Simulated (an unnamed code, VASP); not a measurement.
**Two plane-wave programs on Ca2Zr**

```xyz
3
Lattice="0.0000 3.2888 3.2888 3.2888 0.0000 3.2888 3.2888 3.2888 0.0000" Properties=species:S:1:pos:R:3 pbc="T T T"
Ca    1.6444    1.6444    1.6444
Ca    4.9331    4.9331    4.9331
Zr    0.0000    0.0000    0.0000
```

Alike in both runs: task relaxation of cell and atoms; functional PBE; k mesh 4 × 4 × 4; occupations gaussian, width 0.1 eV; no spin polarisation.

```csv
,VASP,unnamed code
version,VASP 6.6.1,unnamed code
potentials or method,"VASP PAW PBE potentials, release 64 (Ca_sv, Zr_sv)","scalar-relativistic, plane waves, PAW"
plane-wave cutoff (eV),600,420
valence electrons in the cell,32,32
```

The unnamed code gave:

```
gap on the k mesh at the Fermi level, each at its own relaxed structure (eV) : none
relaxed volume (Å³/atom)                                                     : 40.48
relaxed cell length with the largest relative difference (Å)                 : 5.558
energy change over the relaxation (meV/atom)                                 : -866
```

What did VASP give for the same quantities?

gap on the k mesh at the Fermi level, each at its own relaxed structure (eV): none; relaxed volume (Å³/atom): 41.04; relaxed cell length with the largest relative difference (Å): 5.584; energy change over the relaxation (meV/atom): -872.

A gap of «none» marks a metal or a gap that the smearing closes.

Caveats: the k mesh is coarse (spacing up to 0.41 Å⁻¹), so the values aren't converged; the volume moved by over 15 % (VASP).

Cost of the runs:

- unnamed code: 5.1 s of wall time on 1 thread of an Intel Xeon 6975P-C (Granite Rapids), started by `dft run input.yaml --threads 1 --pin off --max-ram 2560MiB --backend cpu --events-out ev --progress --plain --runs-dir out`.

Each run was timed once on a host shared with other jobs, which can slow it. The unnamed code's time covers its whole relaxation, of 8 steps. The unnamed code was a development build. These times show the scale of the cost.
